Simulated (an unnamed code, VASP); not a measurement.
## Cross-check of HfSnSeS3 between VASP and the unnamed code

One calculation is typed for both programs; each brings its own data sets. How far apart do they land? Of the first pair: The structure shown is the start of the unnamed-code relaxation below; VASP solves that cell, so the two are compared at the walk's first step.

Main program and level: unnamed code; plane waves, with VASP 6.6.1 beside it; PBE with D3(BJ).

### 1. Set-up

The cell holds 6 atoms: 1 Sn, 3 S, 1 Hf and 1 Se. Cell: a = 3.703 Å, b = 3.702 Å, c = 45.100 Å, α = 90.0°, β = 90.0°, γ = 120.0°. Vacuum lies along c.

### 2. The unnamed code: relaxation, PBE with D3(BJ)

The unnamed code runs on its PAW soft_1 files.

The two programs are compared at the cell with which this relaxation starts, whose forces are those of its first step.

Contents of input.yaml:

```yaml
crystal:
  lattice:
    - [3.7025, 0.0, 0.0]
    - [-1.85125, 3.2064590575, 0.0]
    - [0.0, 0.0, 45.1]
  atoms:
    - { symbol: Sn, position: [0.0, 0.0, 0.4329268293] }
    - { symbol: S, position: [0.3333333333, 0.6666666667, 0.4650776053] }
    - { symbol: S, position: [0.6666666667, 0.3333333333, 0.4007760532] }
    - { symbol: Hf, position: [0.6666666667, 0.3333333333, 0.5659645232] }
    - { symbol: S, position: [0.3333333333, 0.6666666667, 0.5992239468] }
    - { symbol: Se, position: [0.0, 0.0, 0.5327050997] }
  periodic: [true, true, false]
kpoints:
  mp_grid: { grid: [6, 6, 1] }
hamiltonian:
  xc: pbe
  dispersion: d3bj
  pseudopotentials: { kind: paw, paw: { folder: soft_1 } }
scf:
  occupations: { method: fermi_dirac, width: 0.02 }
relax:
  f_tol: 0.01
  max_steps: 100
  cell: {}
```

Launch:

```sh
dft run input.yaml --threads 4 --pin off --max-ram 17510MiB --backend cpu --events-out ev --progress --plain --runs-dir out
```

Numbers of over 12 decimals in the logs are rounded to 6 here.

The program printed:

```text
Engine: dft, x86_64-unknown-linux-gnu
Pseudopotentials: kind: paw
Pseudopotential: Sn, paw, valence charge 14, recommended cutoff 420 eV (normal), soft_1/Sn.paw
Pseudopotential: S, paw, valence charge 6, recommended cutoff 420 eV (normal), soft_1/S.paw
Pseudopotential: Hf, paw, valence charge 26, recommended cutoff 420 eV (normal), soft_1/Hf.paw
Pseudopotential: Se, paw, valence charge 16, recommended cutoff 420 eV (normal), soft_1/Se.paw
Functional definition: PBE
  parameter kappa = 0.804
  parameter beta = 0.066725
  exchange = pbe_x(kappa = kappa, mu = beta*pi^2/3)
  correlation = pbe_c(beta = beta)
Crystal: 6 atoms, lattice volume = 535.423 Å³
Basis set: ecut = 420 eV, 10507 PW (Γ), exchange–correlation on 50×50×640 points (8 copies of the dense FFT grid, shifted against one another)
Bands: 45, of which v1, the nominal top of the filled ones, is band 37 counted from 1 (36 counted from 0)
Symmetry: 6 space group operations
Space group: P3m1 (ITA 156), of the structure as read, at distance tolerance 8.1e-5 Å
k-points: 7 of 36 (time reversal used)
Non-local potential: Sn, projectors of the file, l = 0: 2, l = 1: 2, l = 2: 2, l = 3: 1
Non-local potential: S, projectors of the file, l = 0: 2, l = 1: 2, l = 2: 1
Non-local potential: Hf, projectors of the file, l = 0: 3, l = 1: 2, l = 2: 2, l = 3: 3
Non-local potential: Se, projectors of the file, l = 0: 2, l = 1: 2, l = 2: 3, l = 3: 1
PAW form: soft (Blöchl's): semilocal exchange-correlation on the pseudo side does not see the compensation charge
PAW one-centre angular grid: Sn, 590 points (default); XC on 64 Gauss nodes
PAW one-centre angular grid: S, 110 points (default); XC on 64 Gauss nodes
PAW one-centre angular grid: Hf, 590 points (default); XC on 64 Gauss nodes
PAW one-centre angular grid: Se, 590 points (default); XC on 64 Gauss nodes
Initial wavefunctions: pseudopotential atomic-orbital guess
Functional: x = pbe(κ = 0.804, μ = 0.219515), c = pbe(β = 0.066725)
SCF iter   1: F=—  HF=-29930.072836 eV  |F-HF|=—  |Δ(HF+E_count)|=         —  Δρ=2.27e-2  dr2=4.61e0  ethr=3.10e-3  ⟨swp⟩=17.6  Hψ=2237  notcnv=0
preconditioner: auto → Resta (q_TF=auto, 1.962 Å⁻¹)  ε∞=1.8  [insulator: Δε(μ)=1.806 eV  Ē_g=13.346 eV  σ=0.020 eV  W_gap=1.00  n_scr=34 (ndim 8)  ℏωp=12.0 eV  f_vac=0.722  D(μ)=0.00/eV (n_scr^D=0)  ε∞_Penn≈1.8  vacuum switching on, ρ_ref=1.3e-2 e/Å³]
SCF iter   2: F=—  HF=-29928.946592 eV  |F-HF|=—  |Δ(HF+E_count)|=    1.13e0  Δρ=1.02e-2  dr2=1.22e0  ethr=3.10e-3  ⟨swp⟩=4.4  Hψ=743  notcnv=0  defer=24
preconditioner: auto → LDOS  [insulator: Δε(μ)=0.211 eV  Ē_g=13.709 eV  σ=0.020 eV  W_gap=0.99  n_scr=34 (ndim 8)  ℏωp=12.0 eV  f_vac=0.724  D(μ)=0.07/eV (n_scr^D=2)  ε∞_Penn≈1.8  β→1.0]
SCF iter   3: F=—  HF=-29929.012811 eV  |F-HF|=—  |Δ(HF+E_count)|=   6.62e-2  Δρ=6.44e-3  dr2=1.24e0  ethr=1.65e-3  ⟨swp⟩=4.3  Hψ=643  notcnv=0  defer=24
SCF iter   4: F=—  HF=-29928.805104 eV  |F-HF|=—  |Δ(HF+E_count)|=   2.08e-1  Δρ=2.20e-3  dr2=8.02e-2  ethr=1.65e-3  ⟨swp⟩=4.4  Hψ=520  notcnv=0  defer=24
SCF iter   5: F=—  HF=-29928.809044 eV  |F-HF|=—  |Δ(HF+E_count)|=   3.94e-3  Δρ=1.74e-3  dr2=1.53e-1  ethr=1.08e-4  ⟨swp⟩=5.3  Hψ=723  notcnv=0  defer=22
SCF iter   6: F=—  HF=-29928.792930 eV  |F-HF|=—  |Δ(HF+E_count)|=   1.61e-2  Δρ=4.44e-4  dr2=3.33e-3  ethr=1.08e-4  ⟨swp⟩=4.3  Hψ=420  notcnv=0  defer=22
SCF iter   7: F=—  HF=-29928.792888 eV  |F-HF|=—  |Δ(HF+E_count)|=   4.20e-5  Δρ=2.34e-4  dr2=4.96e-4  ethr=4.49e-6  ⟨swp⟩=2.7  Hψ=668  notcnv=0  defer=24
SCF iter   8: F=—  HF=-29928.792857 eV  |F-HF|=—  |Δ(HF+E_count)|=   3.04e-5  Δρ=9.93e-5  dr2=2.92e-4  ethr=6.70e-7  ⟨swp⟩=3.0  Hψ=607  notcnv=0  defer=24
SCF iter   9: F=—  HF=-29928.792836 eV  |F-HF|=—  |Δ(HF+E_count)|=   2.16e-5  Δρ=3.63e-5  dr2=7.17e-6  ethr=3.94e-7  ⟨swp⟩=2.3  Hψ=399  notcnv=0  defer=24
SCF iter  10: F=—  HF=-29928.792906 eV  |F-HF|=—  |Δ(HF+E_count)|=   7.06e-5  Δρ=1.72e-5  dr2=2.39e-6  ethr=9.69e-9  ⟨swp⟩=3.1  Hψ=703  notcnv=0  defer=24
SCF iter  11: F=—  HF=-29928.792907 eV  |F-HF|=—  |Δ(HF+E_count)|=   4.60e-7  Δρ=6.46e-6  dr2=1.54e-7  ethr=3.23e-9  ⟨swp⟩=3.4  Hψ=546  notcnv=0  defer=24
SCF iter  12: F=-29928.792907 eV  HF=-29928.792907 eV  |F-HF|=1.27e-9  |Δ(HF+E_count)|=   2.76e-7  Δρ=2.27e-6  dr2=5.16e-8  ethr=1.35e-10  ⟨swp⟩=7.0  Hψ=1503  notcnv=0
SCF 1 converged in 12 iterations: F = -29928.792907 eV  dr2 = 5.16e-8
  greatest PAW one-centre occupation: 1.000 electrons in one spin orbital (limit 2), on the Se atom at site 5 (counted from 0), in its partial waves of l = 2
relax step   1: F+E_penalty+E_count = -29928.79290694 eV  Δ(F+E_penalty+E_count) = +0.000e0 eV  max|allowed force component| = 1.862e0 eV/Å  Δτ_max = 0.0000 Å  P = -0.796 N/m  Ω = 535.423 Å³  fix = [c, alpha, beta]  reactions: c -0.000 N/m  (12 SCF iters, dr2 threshold 1.00e-7 eV, accepted)
[...]
relax step   6: F+E_penalty+E_count = -29928.91459036 eV  Δ(F+E_penalty+E_count) = -1.253e-3 eV  max|allowed force component| = 1.518e-2 eV/Å  Δτ_max = 0.0199 Å  P = -0.035 N/m  Ω = 526.750 Å³  energy of the carried Pulay correction = +3.187e-4 eV  fix = [c, alpha, beta]  reactions: c -0.000 N/m  (8 SCF iters, dr2 threshold 9.28e-8 eV, accepted)
[...]
relax step   7: F+E_penalty+E_count = -29928.91462259 eV  Δ(F+E_penalty+E_count) = -3.223e-5 eV  max|allowed force component| = 5.029e-3 eV/Å  Δτ_max = 0.0156 Å  P = -0.036 N/m  Ω = 527.057 Å³  energy of the carried Pulay correction = +3.074e-4 eV  fix = [c, alpha, beta]  reactions: c -0.000 N/m  (9 SCF iters, dr2 threshold 1.44e-8 eV, accepted)
[...]
relax step   8: F+E_penalty+E_count = -29928.91434331 eV  Δ(F+E_penalty+E_count) = +2.793e-4 eV  max|allowed force component| = 4.864e-3 eV/Å  Δτ_max = 0.0000 Å  P = -0.038 N/m  Ω = 527.057 Å³  fix = [c, alpha, beta]  reactions: c -0.000 N/m  stress off target by 3.79e-2 N/m on what of the cell is left free  SCF on the basis re-selected at this cell (its energy is not comparable with the rows above)  (9 SCF iters)
basis re-selected at this cell: Δ(F+E_penalty+E_count) = +2.793e-4 eV, ΔP = -0.002 N/m vs the last step (what re-selecting the basis moved, of the pressure what is left beyond the Pulay correction that the steps carried, after the strain that the cell walked since its last selection, with what the two solves' SCF thresholds leave and, on support functions, any second-order correction that the steps lacked; it is no m [...]
SCF converged after 9 iterations
Free energy (F): -29928.914343 eV
Harris-Foulkes:  -29928.914343 eV  (|F-HF|=2.33e-10)
Internal energy: -29928.914343 eV  (E = F + TS)
E sigma→0 (E₀):  -29928.914343 eV
Entropy (-TS):   -0.000000 eV (-0.000 meV/atom)
Fermi energy:    -5.492319 eV
--- Per-component energies (eV) ---
  E_band       = -1766.592713
  E_kinetic    = 1000.719725
  E_local      = -350382.550689  (includes V_loc(G=0)·N_el)
  E_nonlocal   = -45.114320
  E_hartree    = 174467.446541
  E_xc         = -742.682051
  E_vxc        = -671.672920  (∫ρ·V_xc dr)
  E_paw        = -16024.946282  (= ΣΔE_a)
  E_vpaw       = -602.866938  (= ΣTr[D̂ρ^β])
  E_aug_tail   = 0.000003  (compensation charges beyond the density's cutoff)
  E_ewald      = 161799.935567
  E_disp       = -1.722836  (pairwise vdW)
  E_smearing   = -0.000000  (= −TS)
  E_closure    = 0.000000  (closes the sum)
  Σ components = -29928.914343   (vs F -29928.914343, Δ=0.00e0)
--- Forces (eV/Å), atoms counted from 1 ---
  atom   1  Sn     0.00000000    -0.00000000    -0.00223393
  atom   2  S      0.00000000     0.00000000    -0.00134752
  atom   3  S      0.00000000    -0.00000000    -0.00090516
  atom   4  Hf     0.00000000     0.00000000    -0.00273322
  atom   5  S      0.00000000     0.00000000     0.00235521
  atom   6  Se    -0.00000000    -0.00000000     0.00486431
  max |Σ_I F_I| component: 3.12e-7 eV/Å
--- 2D stress c σ (N/m, compression-positive) ---
       -0.037878       0.000000       0.000000
        0.000000      -0.037878      -0.000000
        0.000000      -0.000000      -0.000000
  P = ½ c Tr σ = -0.0379 N/m
--- Relaxed structure (7 steps of the walk, 6 accepted, 1 SCFs on fresh bases) ---
  F+E_penalty+E_count = -29928.91434331 eV   max|allowed force component| = 4.864e-3 eV/Å   (the final SCF, on the basis selected at the relaxed cell)
  cell:  # Å, volume = 527.0571 Å³
    - [3.673460, 0, 0]
    - [-1.836730, 3.181309, 0]
    - [0, 0, 45.1]
  atoms:
    - { symbol: Sn, position: [1.4298699734019307e-19, 2.8597399468039024e-19, 0.433476] }
    - { symbol: S, position: [0.333333, 0.666667, 0.466253] }
    - { symbol: S, position: [0.666667, 0.333333, 0.400694] }
    - { symbol: Hf, position: [0.666667, 0.333333, 0.567090] }
    - { symbol: S, position: [0.333333, 0.666667, 0.598193] }
    - { symbol: Se, position: [-4.522103511384365e-19, -9.04420702276874e-19, 0.530968] }
```

Elapsed: 15 s, on 4 threads of AMD EPYC 9R45 (Zen 5), shared host; peak memory 1.1 GiB.

### 3. VASP: single point, PBE with D3(BJ), start cell, pair 1

The same cell, functional, mesh and smearing now go to VASP, with its own data sets.

Lines of VASP's logs that name or quote its potential files are left out.

Contents of INCAR:

```
SYSTEM = HfSnSeS3
PREC = Accurate
ENCUT = 400
EDIFF = 1E-06
NELM = 120
ISMEAR = -1
SIGMA = 0.02
LREAL = .FALSE.
ALGO = Normal
GGA = PE
IVDW = 12
NBANDS = 30
LASPH = .TRUE.
LORBIT = 11
LWAVE = .FALSE.
LCHARG = .FALSE.
ISIF = 2
LDIPOL = .TRUE.
IDIPOL = 3
DIPOL = 0.5 0.5 0.499
LVHAR = .TRUE.
GGA_COMPAT = .FALSE.
EFERMI = MIDGAP
NELMDL = -8
KPAR = 2
```

Contents of POSCAR:

```
HfSnSeS3
1.0
    3.7025000000      0.0000000000      0.0000000000
   -1.8512500000      3.2064590000      0.0000000000
    0.0000000000      0.0000000000     45.1000000000
Sn S Hf Se
1 3 1 1
Direct
    0.0000000000      0.0000000000      0.4329268293
    0.3333333333      0.6666666667      0.4650776053
    0.6666666667      0.3333333333      0.4007760532
    0.3333333333      0.6666666667      0.5992239468
    0.6666666667      0.3333333333      0.5659645233
    0.0000000000      0.0000000000      0.5327050998
```

Contents of KPOINTS:

```
Automatic mesh
0
Gamma
6 6 1
0 0 0
```

Potentials, in the order of the species: Sn_d, S, Hf_pv and Se (PBE family, release 64).

Launch:

```sh
mpirun -np 2 vasp_std
```

The program printed:

```text
[banner, memory and clock lines left out]
running    2 mpi-ranks, on    1 nodes
 distrk:  each k-point on    1 cores,    2 groups
 distr:  one band on    1 cores,    1 groups

 POSCAR found type information on POSCAR SnS HfSe
 POSCAR found :  4 types and       6 ions
 LDA part: xc-table for (Slater+PW92), standard interpolation
 POSCAR, INCAR and KPOINTS ok, starting setup
 FFT: planning ... GRIDC
 FFT: planning ... GRID_SOFT
 FFT: planning ... GRID
 WAVECAR not read
 entering main loop
       N       E                     dE             d eps       ncg     rms          rms(c)
DAV:   1     0.339968517043E+03    0.33997E+03   -0.17671E+04   532   0.101E+03
DAV:   2     0.106134463697E+02   -0.32936E+03   -0.32142E+03   578   0.243E+02
DAV:   3    -0.352451381080E+02   -0.45859E+02   -0.45504E+02   500   0.101E+02
DAV:   4    -0.371180864439E+02   -0.18729E+01   -0.18628E+01   546   0.250E+01
DAV:   5    -0.371770990275E+02   -0.59013E-01   -0.58965E-01   576   0.409E+00
DAV:   6    -0.371785874348E+02   -0.14884E-02   -0.14881E-02   626   0.691E-01
DAV:   7    -0.371786169185E+02   -0.29484E-04   -0.29480E-04   616   0.829E-02
DAV:   8    -0.371786175815E+02   -0.66300E-06   -0.66272E-06   528   0.120E-02    0.477E+01
DAV:   9    -0.350931545237E+02    0.20855E+01   -0.54728E+00   464   0.132E+01    0.338E+01
DAV:  10    -0.351326951142E+02   -0.39541E-01   -0.29869E+00   512   0.898E+00    0.547E+00
DAV:  11    -0.349877173694E+02    0.14498E+00   -0.60604E-01   468   0.491E+00    0.322E+00
DAV:  12    -0.349873072917E+02    0.41008E-03   -0.88370E-02   560   0.139E+00    0.922E-01
DAV:  13    -0.349861912158E+02    0.11161E-02   -0.13522E-02   486   0.672E-01    0.563E-01
DAV:  14    -0.349860151553E+02    0.17606E-03   -0.15167E-03   512   0.197E-01    0.409E-01
[...]
DAV:  22    -0.349862090256E+02   -0.37272E-04   -0.11994E-06   386   0.354E-03    0.119E-02
DAV:  23    -0.349862308845E+02   -0.21859E-04   -0.60367E-07   354   0.232E-03    0.549E-03
DAV:  24    -0.349862423067E+02   -0.11422E-04   -0.12759E-07   338   0.160E-03    0.240E-03
DAV:  25    -0.349862537451E+02   -0.11438E-04   -0.39576E-07   340   0.159E-03    0.273E-03
DAV:  26    -0.349862567358E+02   -0.29907E-05   -0.49498E-08   300   0.976E-04    0.233E-03
DAV:  27    -0.349862610042E+02   -0.42684E-05   -0.82743E-08   302   0.894E-04    0.475E-04
DAV:  28    -0.349862620950E+02   -0.10908E-05   -0.27808E-08   300   0.530E-04    0.574E-04
DAV:  29    -0.349862627842E+02   -0.68914E-06   -0.12813E-08   282   0.328E-04
   1 F= -.36675011E+02 E0= -.36675011E+02  d E =-.119048E-06
```

OUTCAR, selected parts (step 3):

```text
ion  position               nearest neighbor table
   1  0.000  0.000  0.433-   2 2.58   3 2.58   2 2.58   2 2.58   3 2.58   3 2.58
   2  0.333  0.667  0.465-   1 2.58   1 2.58   1 2.58
   3  0.667  0.333  0.401-   1 2.58   1 2.58   1 2.58
   4  0.333  0.667  0.599-   5 2.61   5 2.61   5 2.61
   5  0.667  0.333  0.566-   4 2.61   6 2.61   4 2.61   6 2.61   6 2.61   4 2.61
   6  0.000  0.000  0.533-   5 2.61   5 2.61   5 2.61

  LATTYP: Found a hexagonal cell.
 ALAT       =     3.7025000000
 C/A-ratio  =    12.1809588116

 Subroutine GETGRP returns: Found  6 space group operations
 (whereof  6 operations were pure point group operations)

The static configuration has the point symmetry C_3v.

 Found      7 irreducible k-points:

   k-points           NKPTS =      7   k-points in BZ     NKDIM =      7   number of bands    NBANDS=     30

   dimension x,y,z NGX =    24 NGY =   24 NGZ =  294
   dimension x,y,z NGXF=    48 NGYF=   48 NGZF=  588

   ENCUT  =  400.0 eV  29.40 Ry    5.42 a.u.   6.04  6.04 73.55*2*pi/ulx,y,z

   NELECT =      48.0000    total number of electrons

 k-points in reciprocal lattice and weights: Automatic mesh
   0.00000000  0.00000000  0.00000000       0.028
   0.16666667  0.00000000  0.00000000       0.167
   0.33333333  0.00000000  0.00000000       0.167
   0.50000000  0.00000000  0.00000000       0.083
   0.16666667  0.16666667  0.00000000       0.167
   0.33333333  0.16666667  0.00000000       0.333
   0.33333333  0.33333333  0.00000000       0.056

 dipolmoment           0.000000      0.000000      0.037926 electrons x Angstroem

 average (electrostatic) potential at core
       1-110.7485       2 -94.6730       3 -94.6435       4 -93.7857       5 -46.1253
       6 -60.7620

 E-fermi :  -3.0792

 k-point     1 :       0.0000    0.0000    0.0000
  band No.  band energies     occupation
    ...
     20      -4.6018      2.00000
     21      -4.6018      2.00000
     22      -4.1005      2.00000
     23      -3.3431      2.00000
     24      -3.3431      2.00000
     25      -1.9934      0.00000
     26      -1.5650      0.00000
     27      -1.5650      0.00000
     28      -0.9173      0.00000
     29      -0.6666      0.00000
    ...

 k-point     2 :       0.1667    0.0000    0.0000
  band No.  band energies     occupation
    ...
     20      -5.1000      2.00000
     21      -4.8377      2.00000
     22      -4.4829      2.00000
     23      -3.9545      2.00000
     24      -3.7884      2.00000
     25      -1.7204      0.00000
     26      -1.5260      0.00000
     27      -0.8085      0.00000
     28      -0.3557      0.00000
     29       0.2380      0.00000
    ...

 k-point     3 :       0.3333    0.0000    0.0000
  band No.  band energies     occupation
    ...
     20      -5.6782      2.00000
     21      -4.8885      2.00000
     22      -4.6241      2.00000
     23      -4.4109      2.00000
     24      -4.2660      2.00000
     25      -2.3402      0.00000
     26      -2.1927      0.00000
     27      -0.0084      0.00000
     28       0.2174      0.00000
     29       0.5654      0.00000
    ...

 Edisp (eV)   -1.68875

  Total      -0.85637    -0.85637     0.45487    -0.00000     0.00000     0.00000
  in kB      -2.56255    -2.56255     1.36112    -0.00000     0.00000     0.00000
  external pressure =       -1.25 kB  Pullay stress =        0.00 kB

  energy-cutoff  :      400.00
  volume of cell :      535.42
      direct lattice vectors                 reciprocal lattice vectors
     3.702500000  0.000000000  0.000000000     0.270087779  0.155935254  0.000000000
    -1.851250000  3.206459000  0.000000000     0.000000000  0.311870509  0.000000000
     0.000000000  0.000000000 45.100000000     0.000000000  0.000000000  0.022172949

 POSITION                                       TOTAL-FORCE (eV/Angst)
 -----------------------------------------------------------------------------------
      0.00000      0.00000     19.52500        -0.000000     -0.000000      0.012905
     -0.00000      2.13764     20.97500        -0.000000     -0.000000      0.218098
      1.85125      1.06882     18.07500        -0.000000     -0.000000     -0.188528
     -0.00000      2.13764     27.02500         0.000000      0.000000     -0.901073
      1.85125      1.06882     25.52500        -0.000000     -0.000000      1.875679
      0.00000      0.00000     24.02500        -0.000000     -0.000000     -1.017081
 -----------------------------------------------------------------------------------
    total drift:                                0.000000     -0.000000      0.001319

  FREE ENERGIE OF THE ION-ELECTRON SYSTEM (eV)
  ---------------------------------------------------
  free  energy   TOTEN  =       -36.6750113586 eV

  energy  without entropy=      -36.6750112395  energy(sigma->0) =      -36.67501130

 vacuum level on the upper side and lower side of the slab         2.977         2.400

 total charge
# of ion       s       p       d       tot
------------------------------------------
    1        1.019   1.025  10.137  12.181
    2        1.364   2.336   0.000   3.700
    3        1.363   2.338   0.000   3.700
    4        1.343   2.389   0.000   3.731
    5        0.308   6.495   1.422   8.225
    6        1.458   2.469   0.034   3.961
--------------------------------------------------
tot          6.854  17.052  11.593  35.499

[... 3 further parts left out ...]
```

[end of part 1 of 2]

[Lines on the potential files, build, host, timing and source positions are cut from VASP's logs without a mark.]

[Logs are printed without paths, hosts, clocks, repeated set-up lines and the standing remarks that a program may print on its own settings, such as how far it seeks lower states.]

[Hosts, paths, dates, database ids (printed as entryN), source tags and the programs' standing remarks are cut or masked in the printed files.]

[VASP runs that did not converge can be left out without a line of their own.]
